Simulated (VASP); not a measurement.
Output of a VASP run:

File OSZICAR:
```
       N       E                     dE             d eps       ncg     rms          rms(c)
DAV:   1     0.388197674723E+03    0.38820E+03   -0.29190E+04   660   0.165E+03
DAV:   2    -0.698901119106E+01   -0.39519E+03   -0.38434E+03   717   0.364E+02
DAV:   3    -0.302698091646E+02   -0.23281E+02   -0.23054E+02   758   0.868E+01
DAV:   4    -0.305828759401E+02   -0.31307E+00   -0.31274E+00   701   0.110E+01
DAV:   5    -0.305856626485E+02   -0.27867E-02   -0.27837E-02   797   0.101E+00    0.229E+01
DAV:   6    -0.269973730972E+02    0.35883E+01   -0.23696E+01   816   0.371E+01    0.136E+01
DAV:   7    -0.266976963692E+02    0.29968E+00   -0.22837E+00   737   0.126E+01    0.973E+00
DAV:   8    -0.267635034666E+02   -0.65807E-01   -0.13424E+00   710   0.618E+00    0.396E+00
DAV:   9    -0.266561296974E+02    0.10737E+00   -0.33216E-01   833   0.361E+00    0.910E-01
DAV:  10    -0.266545299196E+02    0.15998E-02   -0.31962E-02   676   0.103E+00    0.204E-01
DAV:  11    -0.266545270331E+02    0.28865E-05   -0.38757E-04   773   0.126E-01    0.171E-01
DAV:  12    -0.266544779355E+02    0.49098E-04   -0.10754E-04   684   0.703E-02    0.513E-02
DAV:  13    -0.266544506384E+02    0.27297E-04   -0.13682E-04   906   0.815E-02    0.118E-02
DAV:  14    -0.266544511770E+02   -0.53853E-06   -0.89846E-06   670   0.205E-02    0.945E-03
DAV:  15    -0.266544510425E+02    0.13452E-06   -0.12951E-06   690   0.615E-03    0.242E-03
DAV:  16    -0.266544510325E+02    0.99926E-08   -0.47978E-08   361   0.190E-03
   1 F= -.26654451E+02 E0= -.26654178E+02  d E =-.545969E-03
```

**OUTCAR**
```
------------------------ aborting loop because EDIFF is reached ----------------------------------------
  FORCE on cell =-STRESS in cart. coord.  units (eV):
  Direction    XX          YY          ZZ          XY          YZ          ZX
  --------------------------------------------------------------------------------------
  Total       -1.8401948     -1.8401948     -1.8401948     -0.0000000      0.0000000      0.0000000
  in kB      -28.6578710    -28.6578710    -28.6578710     -0.0000000      0.0000000      0.0000000
  external PRESSURE =     -28.6578710 kB  Pullay stress =       0.0000000 kB
  volume of cell :      102.88
      direct lattice vectors                 reciprocal lattice vectors
     4.685725225  0.000000000  0.000000000     0.213414136  0.000000000  0.000000000
     0.000000000  4.685725225  0.000000000     0.000000000  0.213414136  0.000000000
     0.000000000  0.000000000  4.685725225     0.000000000  0.000000000  0.213414136
  FREE ENERGIE OF THE ION-ELECTRON SYSTEM (eV)
  ---------------------------------------------------
  free  energy   TOTEN  =       -26.6544510325 eV

  energy  without entropy=      -26.6539050635  energy(sigma->0) =      -26.65417805
```
(Selected blocks of OUTCAR.)

**POSCAR**
```
Ag2O
1
    4.6857252255     0.0000000000     0.0000000000
    0.0000000000     4.6857252255     0.0000000000
    0.0000000000     0.0000000000     4.6857252255
Ag O
4 2
Direct
  0.7500000000   0.2500000000   0.7500000000
  0.2500000000   0.7500000000   0.7500000000
  0.7500000000   0.7500000000   0.2500000000
  0.2500000000   0.2500000000   0.2500000000
  0.0000000000   0.0000000000   0.0000000000
  0.5000000000   0.5000000000   0.5000000000
```

Q: Write an INCAR and KPOINTS that could have produced this output.

A: Several could match; the one computed here: the input of the run itself, LDA (Ceperley-Alder, Perdew-Zunger), plane waves, VASP's LDA PAW potentials (set 64).

**KPOINTS**
```
K-points
0
Gamma
  5 5 5
```

### INCAR
```
SYSTEM = Ag2O
PREC = Accurate
ENCUT = 520
EDIFF = 1E-7
NELM = 100
ALGO = Normal
LREAL = .FALSE.
LASPH = .TRUE.
ISMEAR = 0
SIGMA = 0.05
LMAXMIX = 4
LWAVE = .FALSE.
LCHARG = .FALSE.
ISIF = 2
```

POTCAR, in this order: Ag O (LDA.64 set). Program: vasp_std.

The compound is Ag2O in the cuprite structure. This cell is one point of a volume scan, at 1.03 of the reference volume.
